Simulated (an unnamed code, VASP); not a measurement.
## Al3BP2 in VASP and in the unnamed code

File INCAR:

```
SYSTEM = Al3BP2
ALGO     = Normal         ! electronic algorithm
EDIFF    = 1E-7           ! SCF threshold, eV
EDIFFG   = -0.04          ! ionic threshold
ENCUT    = 600            ! plane-wave cutoff, eV
GGA      = PE             ! functional
IBRION   = 2              ! ionic algorithm
ISIF     = 3              ! what is computed and relaxed
ISMEAR   = 0              ! smearing method
LASPH    = .True.         ! aspherical terms in the spheres
LCHARG   = .False.        ! write CHGCAR
LREAL    = .False.        ! projectors in reciprocal space
LWAVE    = .False.        ! write WAVECAR
NELM     = 100            ! most SCF steps
NSW      = 90             ! ionic steps
PREC     = Accurate       ! precision mode
SIGMA    = 0.1            ! smearing width, eV
```

File KPOINTS:

```
k-points
0
Gamma
  6 6 2
  0 0 0
```

Contents of POSCAR:

```
Al3BP2
1.0
    4.8644328800      0.0000000000      0.0000000000
   -2.4322164400      4.2127224500      0.0000000000
    0.0000000000      0.0000000000      7.6014853300
Al B P
3 1 2
Direct
    0.5000000000      0.0000000000      0.5000000000
    0.0000000000      0.5000000000      0.5000000000
    0.5000000000      0.5000000000      0.5000000000
    0.0000000000      0.0000000000      0.5000000000
    0.3333333300      0.6666666700      0.5000000000
    0.6666666700      0.3333333300      0.5000000000
```

Input for the unnamed code:

```yaml
crystal:
  lattice:
    - [4.86443288, 0.0, 0.0]
    - [-2.43221644, 4.21272245, 0.0]
    - [0.0, 0.0, 7.60148533]
  atoms:
    - { symbol: Al, position: [0.5, 0.0, 0.5] }
    - { symbol: Al, position: [0.0, 0.5, 0.5] }
    - { symbol: Al, position: [0.5, 0.5, 0.5] }
    - { symbol: B, position: [0.0, 0.0, 0.5] }
    - { symbol: P, position: [0.33333333, 0.66666667, 0.5] }
    - { symbol: P, position: [0.66666667, 0.33333333, 0.5] }
basis:
  ecutwfc: 420
kpoints:
  mp_grid: { grid: [6, 6, 2] }
hamiltonian:
  xc: pbe
scf:
  occupations: { method: gaussian, width: 0.1 }
  lower_state_search: "off"
output:
  forces: true
  stress: true
  eigenvalues: true
relax:
  adjacent_minimum: "off"
  f_tol: 0.04
  max_steps: 70
  cell: { stress_tol: 0.4 }
```

Alike in both runs: task relaxation of cell and atoms; functional PBE; k mesh 6 × 6 × 2; occupations gaussian, width 0.1 eV; no spin polarisation.

|  | VASP | unnamed code |
| --- | --- | --- |
| version | VASP 6.6.1 | unnamed code |
| potentials or method | VASP PAW PBE potentials, release 64 (Al, B, P) | scalar-relativistic, plane waves, PAW |
| plane-wave cutoff (eV) | 600 | 420 |
| valence electrons in the cell | 22 | 22 |

|  | VASP | unnamed code | unnamed code less VASP |
| --- | --- | --- | --- |
| gap on the k mesh at the Fermi level, each at its own relaxed structure (eV) | none | none | - |
| relaxed volume (Å³/atom) | 65.55 | 44.32 | -21.226 |
| relaxed cell length with the largest relative difference (Å) | 7.598 | 5.161 | -2.4366 |
| energy change over the relaxation (meV/atom) | -14445 | -14256 | +189.2 |

A gap of «none» marks a metal or a gap that the smearing closes. One of these differences is far larger than is usual between the two programs; its cause wasn't traced.

Caveats: the k mesh is coarse (spacing up to 0.41 Å⁻¹), so the values aren't converged; the volume moved by over 15 % (VASP).

How long it took:

- unnamed code: 126 s of wall time on 1 thread of an Intel Xeon at 2.7 GHz, started by `dft run input.yaml --threads 1 --pin off --max-ram 2560MiB --backend cpu --events-out ev --progress --plain --runs-dir out`.

Each time is that of a single run on a shared host, so it is rough. The unnamed code's time covers its whole relaxation, of 22 steps. The unnamed code was a development build. These times show the scale of the cost.
